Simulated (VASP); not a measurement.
Level of theory: PBE GGA, VASP's PBE PAW potentials (set 64) (plane waves; VASP).

A VASP calculation is set up with these files.

### POSCAR
```
Al, (111) planes slid
21.0444170
  0.1360827435   0.0000000000   0.0000000000
 -0.0680413717   0.1178511146   0.0000000000
 -0.0170103548  -0.0098209421   1.0000000000
Al
9
Cartesian
  0.0000000680  -0.0000000393   0.0001000000
  0.0680413874   0.0392837129   0.1112110000
 -0.0000000367   0.0785674652   0.2223220000
  0.0680413508   0.1178510995   0.3334330000
  0.0680412984   0.0392837371   0.4445440000
  0.0000000614   0.0785673617   0.5556560000
  0.0680413808   0.1178511139   0.6667670000
  0.0680413965   0.0392836336   0.7778780000
 -0.0000000276   0.0785673858   0.8889890000
```

INCAR:
```
SYSTEM = Al, (111) planes slid
PREC = Normal; ENCUT = 400; LREAL = Auto
LASPH = .TRUE.; SYMPREC = 1E-4
EDIFF = 1E-5; NELM = 100; NELMIN = 4
ALGO = Normal
ISMEAR = 1; SIGMA = 0.1
GGA = PE
IBRION = 2; NSW = 0; ISIF = 2
EDIFFG = -0.03
LWAVE = .TRUE.; LCHARG = .FALSE.
```

KPOINTS:
```
Automatic mesh
0
Gamma
14 14 2
0 0 0
```

POTCAR, in this order: Al (PBE.64 set). Program: vasp_std.

**Question.** What will the output report for the number of irreducible k-points (NKPTS), largest plane-wave count, number of space-group operations, FFT grid (NGX, NGY, NGZ)?

**Answer.** 
* **number of irreducible k-points (NKPTS)**: 114
* **largest plane-wave count**: 2747
* **number of space-group operations**: 4
* **FFT grid (NGX, NGY, NGZ)**: 14 × 14 × 108

The cell is a supercell, built from Al (fcc). VASP warned that the highest band is occupied, so more bands are needed.
